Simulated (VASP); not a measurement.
These are PBE GGA, VASP's PBE PAW potentials (set 64) (plane waves; VASP) values and carry that method's errors.

A VASP calculation is set up with these files.

INCAR:
```
ALGO = Normal
EDIFF = 1E-7
EDIFFG = -0.01
ENCUT = 480
GGA = PE
IBRION = 2
ISIF = 3
ISMEAR = 1
LASPH = .TRUE.
LCHARG = .FALSE.
LMAXMIX = 4
LREAL = .FALSE.
LWAVE = .FALSE.
NELM = 100
NSW = 40
PREC = Accurate
PSTRESS = 20
SIGMA = 0.1
SYSTEM = Ti
```

**POSCAR**
```
Ti
1
    1.4642234499    -2.5361094665     0.0000000000
    1.4642234499     2.5361094665     0.0000000000
    0.0000000000     0.0000000000     4.6422583539
Ti
2
Direct
  0.3333330000   0.6666670000   0.2500000000
  0.6666670000   0.3333330000   0.7500000000
```

File KPOINTS:
```
Automatic mesh
0
Gamma
14 14 8
0 0 0
```

POTCAR, in this order: Ti_sv (PBE.64 set). Program: vasp_std.

### Question
What does the run give for the energy per atom (σ→0), volume per atom, band gap (on the k-mesh)?

### Answer

```json
{
  "energy per atom (σ→0)": "-755.9 kJ/mol of atoms",
  "band gap (on the k-mesh)": "none (metal, semimetal or under 0.01 eV)",
  "volume_per_atom": "17.03 Å^3/atom"
}
```

### OSZICAR
```
...
DAV:   5    -0.156680734742E+02   -0.64865E-03   -0.14788E-03  4904   0.268E-01    0.859E-02
DAV:   6    -0.156682241056E+02   -0.15063E-03   -0.48529E-04  5664   0.180E-01    0.265E-02
DAV:   7    -0.156682525343E+02   -0.28429E-04   -0.70884E-05  4976   0.671E-02    0.241E-03
DAV:   8    -0.156682538697E+02   -0.13354E-05   -0.85981E-06  6000   0.178E-02    0.201E-03
DAV:   9    -0.156682534080E+02    0.46167E-06   -0.20051E-07  3080   0.458E-03    0.539E-04
DAV:  10    -0.156682531873E+02    0.22070E-06   -0.50208E-08  2216   0.260E-03    0.492E-04
DAV:  11    -0.156682531171E+02    0.70215E-07   -0.19504E-08  2040   0.130E-03
   3 F= -.15243072E+02 E0= -.15243840E+02  d E =-.190389E-02
```

The compound is Ti in the hcp structure. This run relaxes it under an external pressure of 2 GPa. F and E0 in the last line of OSZICAR therefore include the pressure-volume term, which the energy per atom above leaves out. Symmetry was kept, so distortions that lower it aren't found.
